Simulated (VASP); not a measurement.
# Mo2SeS3 (an interface model) in VASP: a series of runs

The runs below take Mo2SeS3 (an interface model) through single point, relaxation of the atoms, with PBEsol+D3(BJ).

Everything below comes from runs of VASP 6.6.1. Logs are shortened: lines on timing, memory, paths and dates and some standing lists are left out, and cuts for length are marked.

### 1 Starting point

The cell holds a interface, 6 atoms: a = 3.117 Å, b = 3.117 Å, c = 24.520 Å, α = 90.00°, β = 90.00°, γ = 120.00°.

The cell was built by a generator and needn't be a form met in nature.

### 2 Single point, PBEsol+D3(BJ)

Input file INCAR:

```
PREC = Accurate ; ENCUT = 520
EDIFF = 1E-6 ; ISMEAR = 0
SIGMA = 0.04 ; LREAL = False
LASPH = True ; NELM = 100
ALGO = Fast ; ISIF = 2
LWAVE = False ; LCHARG = False
LDIPOL = True ; IDIPOL = 3
DIPOL = 0.5 0.5 0.499 ; GGA = PS
IVDW = 12 ; NBANDS = 35
```

Input file KPOINTS:

```
Automatic mesh
0
Gamma
  12 12 1
```

Input file POSCAR:

```
Mo2SeS3
1.0
    3.1167683036      0.0000000000      0.0000000000
   -1.5583841518      2.6992005287      0.0000000000
    0.0000000000      0.0000000000     24.5200000000
S Mo Se
3 2 1
Direct
    0.6666666667      0.3333333333      0.3151632253
    0.6666666667      0.3333333333      0.4425077278
    0.0000000000      0.0000000000      0.5530254517
    0.3333333333      0.6666666667      0.3789647097
    0.3333333333      0.6666666667      0.6160672822
    0.0000000000      0.0000000000      0.6865228268
```

Potentials or basis: VASP PAW PBE potentials, release 64 (S, Mo_sv, Se).

Started as:

```console
> cat potpaw_PBE.64/S/POTCAR potpaw_PBE.64/Mo_sv/POTCAR potpaw_PBE.64/Se/POTCAR > POTCAR
> mpirun -np 1 vasp_std > vasp.out
```

OUTCAR:

```text
PREC = Accurate
   ENCUT = 520
   EDIFF = 1E-6
   ISMEAR = 0
   LREAL = False
   LASPH = True
   NELM = 100
   ISIF = 2
   GGA = PS
   IVDW = 12
 IVDW          = 12

 ion  position               nearest neighbor table
   1  0.667  0.333  0.315-   4 2.38   4 2.38   4 2.38
   2  0.667  0.333  0.443-   4 2.38   4 2.38   4 2.38
   3  0.000  0.000  0.553-   5 2.37   5 2.37   5 2.37
   4  0.333  0.667  0.379-   2 2.38   2 2.38   2 2.38   1 2.38   1 2.38   1 2.38
   5  0.333  0.667  0.616-   3 2.37   3 2.37   3 2.37   6 2.49   6 2.49   6 2.49
   6  0.000  0.000  0.687-   5 2.49   5 2.49   5 2.49

  LATTYP: Found a hexagonal cell.
 ALAT       =     3.1167683036
 C/A-ratio  =     7.8671231261

  Lattice vectors:

 A1 = (   3.1167683036,   0.0000000000,   0.0000000000)
 A2 = (  -1.5583841518,   2.6992005287,   0.0000000000)
 A3 = (   0.0000000000,   0.0000000000,  24.5200000000)

Analysis of symmetry for initial positions (statically):
=====================================================================
 Subroutine PRICEL returns:
 Original cell was already a primitive cell.

 Routine SETGRP: Setting up the symmetry group for a
 hexagonal supercell.

 Subroutine GETGRP returns: Found  6 space group operations
 (whereof  6 operations were pure point group operations)
 out of a pool of 24 trial point group operations.

The static configuration has the point symmetry C_3v.

Analysis of symmetry for dynamics (positions and initial velocities):
=====================================================================
 Subroutine PRICEL returns:
 Original cell was already a primitive cell.

 Routine SETGRP: Setting up the symmetry group for a
 hexagonal supercell.

 Subroutine GETGRP returns: Found  6 space group operations
 (whereof  6 operations were pure point group operations)
 out of a pool of 24 trial point group operations.

The dynamic configuration has the point symmetry C_3v.

 Subroutine INISYM returns: Found  6 space group operations
 (whereof  6 operations are pure point group operations),
 and found     1 'primitive' translations

----------------------------------------------------------------------------------------

                                     Primitive cell

  volume of cell :     206.2814

  direct lattice vectors                    reciprocal lattice vectors
     3.116768304  0.000000000  0.000000000     0.320845152  0.185240035  0.000000000
    -1.558384152  2.699200529  0.000000000     0.000000000  0.370480070  0.000000000
     0.000000000  0.000000000 24.520000000     0.000000000  0.000000000  0.040783034

  length of vectors
     3.116768304  3.116768304 24.520000000     0.370480070  0.370480070  0.040783034

  position of ions in fractional coordinates (direct lattice)
     0.666666667  0.333333333  0.315163225
     0.666666667  0.333333333  0.442507728
     0.000000000  0.000000000  0.553025452
     0.333333333  0.666666667  0.378964710
     0.333333333  0.666666667  0.616067282
     0.000000000  0.000000000  0.686522827

  ion indices of the primitive-cell ions
   primitive index   ion index
                 1           1
                 2           2
                 3           3
                 4           4
                 5           5
                 6           6

----------------------------------------------------------------------------------------

 KPOINTS: Automatic mesh

Automatic generation of k-mesh.
 Grid dimensions read from file:
 generate k-points for:   12   12    1

 Generating k-lattice:

  Cartesian coordinates                     Fractional coordinates (reciprocal lattice)
     0.026737096  0.015436670  0.000000000     0.083333333  0.000000000  0.000000000
     0.000000000  0.030873339  0.000000000     0.000000000  0.083333333  0.000000000
     0.000000000  0.000000000  0.040783034     0.000000000  0.000000000  1.000000000

  Length of vectors
     0.030873339  0.030873339  0.040783034

  Shift w.r.t. Gamma in fractional coordinates (k-lattice)
     0.000000000  0.000000000  0.000000000

 Subroutine IBZKPT returns following result:
 ===========================================

 Found     19 irreducible k-points:

 Following reciprocal coordinates:
            Coordinates               Weight
  0.000000  0.000000  0.000000      1.000000
  0.083333  0.000000  0.000000      6.000000
  0.166667  0.000000  0.000000      6.000000
  0.250000  0.000000  0.000000      6.000000
  0.333333 -0.000000  0.000000      6.000000
  0.416667  0.000000  0.000000      6.000000
[... 11 lines left out ...]
  0.333333  0.250000  0.000000     12.000000
  0.333333  0.333333  0.000000      2.000000
   k-points           NKPTS =     19   k-points in BZ     NKDIM =     19   number of bands    NBANDS=     35
   number of dos      NEDOS =    301   number of ions     NIONS =      6
   total plane-waves  NPLWV = 110592
   dimension x,y,z NGX =    24 NGY =   24 NGZ =  192
   dimension x,y,z NGXF=    48 NGYF=   48 NGZF=  384
   ions per type =               3   2   1
   NGX,Y,Z   is equivalent  to a cutoff of  12.80, 12.80, 13.02 a.u.
   NGXF,Y,Z  is equivalent  to a cutoff of  25.60, 25.60, 26.04 a.u.
 SYSTEM =  unknown system
   PREC   = accura    normal or accurate (medium, high low for compatibility)
   ISTART =      0    job   : 0-new  1-cont  2-samecut
   ICHARG =      2    charge: 1-file 2-atom 10-const
   ISPIN  =      1    spin polarized calculation?
   LNONCOLLINEAR =      F non collinear calculations
   LSORBIT =      F    spin-orbit coupling
   LASPH  =      T    aspherical Exc in radial PAW
   ENCUT  =  520.0 eV  38.22 Ry    6.18 a.u.   5.80  5.80 45.59*2*pi/ulx,y,z
   NELM   =    100;   NELMIN=  2; NELMDL= -5     # of ELM steps
   EDIFF  = 0.1E-05   stopping-criterion for ELM
   LREAL  =      F    real-space projection
   EDIFFG = 0.1E-04   stopping-criterion for IOM
   NSW    =      0    number of steps for IOM
   IBRION =     -1    ionic relax: 0-MD 1-quasi-New 2-CG
   NFREE  =      0    steps in history (QN), initial steepest desc. (CG)
   ISIF   =      2    stress and relaxation
   ISYM   =      2    0-nonsym 1-usesym 2-fastsym
   POTIM  = 0.5000    time-step for ionic-motion
   TEBEG  =    0.0;   TEEND  =   0.0 temperature during run
   PSTRESS=    0.0 pullay stress
   NELECT =      52.0000    total number of electrons
   NUPDOWN=      -1.0000    fix difference up-down
   EMIN   =  10.00;   EMAX   =-10.00  energy-range for DOS
   EFERMI =   0.00;   METHOD = LEGACY
   ISMEAR =     0;   SIGMA  =   0.04  broadening in eV -4-tet -1-fermi 0-gaus
   EFERMI_NEDOS =   21; number of points for ismear=-14 and -15
   IALGO  =     68    algorithm
   IMIX   =      4    mixing-type and parameters
     AMIX     =   0.40;   BMIX     =  1.00
     AMIX_MAG =   1.60;   BMIX_MAG =  1.00
  volume/ion in A,a.u.               =      34.38       232.01
  Fermi-wavevector in a.u.,A,eV,Ry     =   1.034164  1.954286 14.551353  1.069494
  Thomas-Fermi vector in A             =   2.168446
   LORBIT       =      0    0 simple, 1 ext, 2 COOP (PROOUT), +10 PAW based schemes
   GGA     = PS    functional components
   LHFCALC =     F    Hartree Fock is set to
   AEXX    =    0.0000 exact exchange contribution
   IVDW    =    12    specifies the selected vdW correction
   LEPSILON=     F    determine dielectric tensor
   LRPA    =     F    only Hartree local field effects (RPA)
 non-spin polarized calculation
 RMM-DIIS sequential band-by-band and
 Gauss-broadening in eV      SIGMA  =   0.04
  energy-cutoff  :      520.00
  volume of cell :      206.28
 maximum number of plane-waves:      5584
 NGX is ok and might be reduce to    24
   NGX = 11   NGY = 11   NGZ = 91

 dipolmoment           0.000000      0.000000      0.000032 electrons x Angstroem

 number of electron      52.0000002 magnetization

 dipolmoment           0.000000      0.000000     -0.033062 electrons x Angstroem

 Free energy of the ion-electron system (eV)
  ---------------------------------------------------
  ext. energy  EPLUGINS =         0.00000000
  ---------------------------------------------------
  free energy    TOTEN  =       -45.78976278 eV

  energy without entropy =      -45.78976278  energy(sigma->0) =      -45.78976278

 E-fermi :   2.0221     XC(G=0):  -6.0519

 val. band max:        1.6463460649   @ k =   0.0000   0.0000   0.0000
 cond. band min:       2.4821084823   @ k =   0.1667   0.1667   0.0000
 fundamental gap:      0.8357624174
 Fermi energy:         2.0221379676

 k-point     1 :       0.0000    0.0000    0.0000
  band No.  band energies     occupation
      1     -59.7579      2.00000
      2     -59.6726      2.00000
      3     -33.9928      2.00000
      4     -33.9560      2.00000
      5     -33.6939      2.00000
      6     -33.6939      2.00000
[... 27 lines left out ...]
     34       4.4698      0.00000
     35       7.2542      0.00000

 k-point     2 :       0.0833    0.0000    0.0000
  band No.  band energies     occupation
      1     -59.7546      2.00000
      2     -59.6692      2.00000
      3     -33.9864      2.00000
      4     -33.9494      2.00000
      5     -33.7262      2.00000
      6     -33.7012      2.00000
[... 27 lines left out ...]
     34       4.4252      0.00000
     35       5.8874      0.00000

 k-point     3 :       0.1667    0.0000    0.0000
  band No.  band energies     occupation
      1     -59.7454      2.00000
      2     -59.6600      2.00000
      3     -33.9688      2.00000
      4     -33.9315      2.00000
      5     -33.8139      2.00000
      6     -33.7210      2.00000
[... 27 lines left out ...]
     34       4.7305      0.00000
     35       6.3201      0.00000

 k-point     4 :       0.2500    0.0000    0.0000
  band No.  band energies     occupation
      1     -59.7328      2.00000
      2     -59.6475      2.00000
      3     -33.9447      2.00000
      4     -33.9318      2.00000
      5     -33.9069      2.00000
      6     -33.8333      2.00000
[... 27 lines left out ...]
     34       5.1198      0.00000
     35       6.9737      0.00000

 k-point     5 :       0.3333   -0.0000    0.0000
  band No.  band energies     occupation
      1     -59.7202      2.00000
      2     -59.6349      2.00000
      3     -34.0476      2.00000
      4     -33.9484      2.00000
      5     -33.9205      2.00000
      6     -33.8821      2.00000
[... 448 lines left out ...]
 k-point    17 :       0.2500    0.2500    0.0000
  band No.  band energies     occupation
      1     -59.7076      2.00000
      2     -59.6223      2.00000
      3     -34.0757      2.00000
      4     -33.9759      2.00000
      5     -33.8963      2.00000
      6     -33.8913      2.00000
[... 27 lines left out ...]
     34       5.8208      0.00000
     35       8.2466      0.00000

 k-point    18 :       0.3333    0.2500    0.0000
  band No.  band energies     occupation
      1     -59.7029      2.00000
      2     -59.6176      2.00000
      3     -34.0814      2.00000
      4     -33.9813      2.00000
      5     -33.9381      2.00000
      6     -33.8874      2.00000
[... 27 lines left out ...]
     34       5.9905      0.00000
     35       7.4980      0.00000

 k-point    19 :       0.3333    0.3333    0.0000
  band No.  band energies     occupation
      1     -59.7012      2.00000
      2     -59.6159      2.00000
      3     -34.0461      2.00000
      4     -33.9930      2.00000
      5     -33.9452      2.00000
      6     -33.8957      2.00000
[... 27 lines left out ...]
     34       6.1676      0.00000
     35       7.4862      0.00000

------------------------ aborting loop because EDIFF is reached ----------------------------------------

 vacuum level on the upper side and lower side of the slab       (xc-potential included)        -0.432         0.223

 Edisp (eV)   -2.03979

 E8    (eV) :    -1.3226

  FORCE on cell =-STRESS in cart. coord.  units (eV):
  Direction    XX          YY          ZZ          XY          YZ          ZX
  --------------------------------------------------------------------------------------
  -------------------------------------------------------------------------------------
  Total       1.90691     1.90691     0.06608    -0.00000    -0.00000     0.00000
  in kB      14.81091    14.81091     0.51327    -0.00000    -0.00000     0.00000
  external pressure =       10.05 kB  Pullay stress =        0.00 kB

 VOLUME and BASIS-vectors are now :
 -----------------------------------------------------------------------------
  energy-cutoff  :      520.00
  volume of cell :      206.28
      direct lattice vectors                 reciprocal lattice vectors
     3.116768304  0.000000000  0.000000000     0.320845152  0.185240035  0.000000000
    -1.558384152  2.699200529  0.000000000     0.000000000  0.370480070  0.000000000
     0.000000000  0.000000000 24.520000000     0.000000000  0.000000000  0.040783034

 POSITION                                       TOTAL-FORCE (eV/Angst)
 -----------------------------------------------------------------------------------
      1.55838      0.89973      7.72780        -0.000000     -0.000000     -0.001672
      1.55838      0.89973     10.85029        -0.000000      0.000000     -0.001644
      0.00000      0.00000     13.56018        -0.000000     -0.000000     -0.001328
     -0.00000      1.79947      9.29221        -0.000000      0.000000     -0.002494
     -0.00000      1.79947     15.10597         0.000000      0.000000     -0.043767
      0.00000      0.00000     16.83354        -0.000000      0.000000      0.050904
 -----------------------------------------------------------------------------------
    total drift:                                0.000000     -0.000000      0.000149

  FREE ENERGIE OF THE ION-ELECTRON SYSTEM (eV)
  ---------------------------------------------------
  free  energy   TOTEN  =       -47.8295532036 eV

  energy  without entropy=      -47.8295532036  energy(sigma->0) =      -47.82955320

 vacuum level on the upper side and lower side of the slab         6.117         6.828
```

Wall time 3.6 min (1 thread of Intel Xeon Platinum 8488C (Sapphire Rapids), shared host); peak memory 0.41 GiB.

Results:

| Property | Result |
| --- | --- |
| Free energy | -47.8296 eV |
| Largest force | 0.051 eV/Å |
| Band gap on the k mesh | 0.84 eV, indirect (least direct gap 1.88 eV) |
| Dispersion energy per atom | -0.340 eV |

Forces in eV/Å, atoms in the order of the input:
```
S    0.000  0.000 -0.002
S    0.000  0.000 -0.002
S    0.000  0.000 -0.001
Mo   0.000  0.000 -0.002
Mo   0.000  0.000 -0.044
Se   0.000  0.000  0.051
```

Caveat: the PAW data sets were made with another functional, which shifts forces and pressure a little.

### 3 Relaxation of the atoms, PBEsol+D3(BJ)

Input file INCAR:

```
SYSTEM = Mo2SeS3
ALGO = Fast
DIPOL = 0.5 0.5 0.499
EDIFF = 1E-6
EDIFFG = -0.006
ENCUT = 520
GGA = PS
IBRION = 2
IDIPOL = 3
ISIF = 2
ISMEAR = 0
IVDW = 12
LASPH = .TRUE.
LCHARG = .FALSE.
LDIPOL = .TRUE.
LREAL = .FALSE.
LWAVE = .FALSE.
NELM = 100
NSW = 90
PREC = Accurate
SIGMA = 0.04
```

Input file KPOINTS:

```
k-points
0
G
  12 12 1
  0 0 0
```

Input file POSCAR:

```
Mo2SeS3
1.0
    3.1167683207      0.0000000000      0.0000000000
   -1.5583841603      2.6992005139      0.0000000000
    0.0000000000      0.0000000000     24.5200000000
S Mo Se
3 2 1
Selective dynamics
Direct
    0.6666670000      0.3333330000      0.3058727569  F F T
    0.6666670000      0.3333330000      0.4331158238  T T T
    0.0000000000      0.0000000000      0.5636215334  F F T
    0.3333330000      0.6666670000      0.3694942904  T T T
    0.3333330000      0.6666670000      0.6260195759  T T T
    0.0000000000      0.0000000000      0.6941272431  T T T
```

Potentials or basis: VASP PAW PBE potentials, release 64 (S, Mo_sv, Se).

Started as:

```console
> cat potpaw_PBE.64/S/POTCAR potpaw_PBE.64/Mo_sv/POTCAR potpaw_PBE.64/Se/POTCAR > POTCAR
> mpirun -np 1 vasp_std > vasp.out
```

Wall time 25 min (1 thread of Intel Xeon Platinum 8488C (Sapphire Rapids), shared host); peak memory 0.42 GiB.

The run converged. Its results:

```
Free energy                : -47.8296 eV
Energy gained by relaxing  : 13.8 meV/atom
Ionic steps                : 21
Band gap on the k mesh     : 0.83 eV, indirect (least direct gap 1.88 eV)
Dispersion energy per atom : -0.340 eV
```

The path:
```csv
step,energy change (eV),largest force (eV/Å),pressure (GPa)
1,0.0000,1.0827,1.85
2,-0.0322,0.7022,0.58
3,-0.0354,0.5205,0.86
4,-0.0403,0.2957,0.27
5,-0.0420,0.0621,0.47
6,-0.0427,0.0616,0.47
7,-0.0447,0.0635,0.48
8,-0.0486,0.0699,0.51
9,-0.0559,0.1003,0.56
10,-0.0683,0.1523,0.67
11,-0.0798,0.2212,0.94
12,-0.0812,0.1359,0.94
13,-0.0820,0.0942,0.94
14,-0.0815,0.1901,0.95
15,-0.0822,0.0912,0.95
16,-0.0825,0.0318,0.95
17,-0.0825,0.0185,0.95
18,-0.0825,0.0160,0.96
19,-0.0825,0.0163,0.95
20,-0.0825,0.0086,0.96
21,-0.0825,0.0053,0.96
```

Final structure:
```
S Mo Se
1.0
     3.11677    0.00000    0.00000
    -1.55838    2.69920    0.00000
     0.00000    0.00000   24.52000
S Mo Se
3 2 1
Direct
  0.66667 0.33333 0.31520
  0.66667 0.33333 0.44253
  0.00000 0.00000 0.55295
  0.33333 0.66667 0.37899
  0.33333 0.66667 0.61600
  0.00000 0.00000 0.68659
```

Levels at points of the mesh, in eV from the valence-band top:
| k point | band 22 | band 23 | band 24 | band 25 | band 26 | band 27 | band 28 | band 29 | band 30 | band 31 |
| --- | --- | --- | --- | --- | --- | --- | --- | --- | --- | --- |
| (0.00, 0.00, 0.00) | -2.17 | -1.69 | -1.69 | -1.27 | 0.00 | 2.14 | 2.14 | 2.38 | 2.38 | 2.53 |
| (0.50, 0.00, 0.00) | -2.48 | -1.62 | -1.59 | -1.22 | -1.16 | 1.75 | 1.83 | 2.06 | 2.24 | 2.86 |

Caveat: the PAW data sets were made with another functional, which shifts forces and pressure a little.
